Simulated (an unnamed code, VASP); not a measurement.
# One calculation of Mo2SeS3 (an interface model), two programs

```
S Mo Se
1.0
     3.17561    0.00000    0.00000
    -1.58780    2.75016    0.00000
     0.00000    0.00000   24.52000
S Mo Se
3 2 1
Direct
  0.66667 0.33333 0.30587
  0.66667 0.33333 0.43312
  0.00000 0.00000 0.56362
  0.33333 0.66667 0.36949
  0.33333 0.66667 0.62602
  0.00000 0.00000 0.69413
```

Alike in both runs: task relaxation of the atoms; functional PBEsol; dispersion D3(BJ); k mesh 12 × 12 × 1; occupations gaussian, width 0.04 eV; no spin polarisation.

|  | VASP | unnamed code |
| --- | --- | --- |
| version | VASP 6.6.1 | unnamed code |
| potentials or method | VASP PAW PBE potentials, release 64 (S, Mo_sv, Se) | scalar-relativistic, plane waves, PAW |
| plane-wave cutoff (eV) | 520 | 420 |
| valence electrons in the cell | 52 | 62 |

|  | VASP | unnamed code | unnamed code less VASP |
| --- | --- | --- | --- |
| gap on the k mesh at the Fermi level, each at its own relaxed structure (eV) | 0.67 | 0.67 | 0.000 |
| energy change over the relaxation (meV/atom) | -12 | -12 | -0.1 |

The two sets of potentials don't hold the same shells in valence. The unnamed code warned: «structure_snapped_to_symmetry».

 A hybrid or GW would open this gap; PBEsol tends to underestimate it.

How long it took:

|  | VASP | unnamed code |
| --- | --- | --- |
| wall time | not given | 45 s |
| run on | 1 core | 2 threads |
| processor | Intel Xeon 6975P-C (Granite Rapids) | Intel Xeon Platinum 8488C (Sapphire Rapids) |
| launch command | `mpirun -np 1 vasp_std > vasp.out` | `dft run input.yaml --threads 2 --pin off --max-ram 5120MiB --backend cpu --events-out ev --progress --plain --runs-dir out` |

Each run was timed once on a host shared with other jobs, which can slow it. The unnamed code's time covers its whole relaxation, of 5 steps. The unnamed code was a development build. These times show the scale of the cost.
